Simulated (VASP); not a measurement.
The cell holds one BeSe (zinc blende) (110) slab, with vacuum along c, ions free to move until forces fall under 0.03 eV/Å, no reconstruction beyond this cell, dipole correction on. Ionisation potential and electron affinity count from the cell's own band edges, surface states included.

Here is the system:

```yaml
crystal:
  lattice:
    - [5.18141, 0.00000, 0.00000]
    - [0.00000, 3.66381, 0.00000]
    - [0.00000, 0.00000, 29.77610]
  atoms:
    - { symbol: Be, position: [0.93991, 0.00000, 0.70094] }
    - { symbol: Be, position: [0.51271, 0.50000, 0.65657] }
    - { symbol: Be, position: [0.01024, 0.00000, 0.59181] }
    - { symbol: Be, position: [0.51124, 0.50000, 0.53122] }
    - { symbol: Be, position: [0.01124, 0.00000, 0.46878] }
    - { symbol: Be, position: [0.51024, 0.50000, 0.40819] }
    - { symbol: Be, position: [0.01271, 0.00000, 0.34343] }
    - { symbol: Be, position: [0.43991, 0.50000, 0.29906] }
    - { symbol: Se, position: [0.26140, 0.00000, 0.65401] }
    - { symbol: Se, position: [0.74554, 0.50000, 0.72004] }
    - { symbol: Se, position: [0.26083, 0.00000, 0.53058] }
    - { symbol: Se, position: [0.75813, 0.50000, 0.59302] }
    - { symbol: Se, position: [0.25813, 0.00000, 0.40698] }
    - { symbol: Se, position: [0.76083, 0.50000, 0.46942] }
    - { symbol: Se, position: [0.24554, 0.00000, 0.27996] }
    - { symbol: Se, position: [0.76140, 0.50000, 0.34599] }
```

Method: PBE GGA, VASP's PBE PAW potentials (set 64) (plane waves; VASP). Run with 400 eV cut-off, 4×6×1 Γ-centred mesh, Gaussian smearing of 0.050 eV, potentials Be Se.

Slab and bulk use different k-meshes, so the surface energy is good to a few per cent at best.

The surface energy is 0.49 J/m² and the ionisation potential is 5.92 eV. The electron affinity is 3.56 eV.

The cell is a thin slab with vacuum, built from BeSe (zinc blende): (110) face.
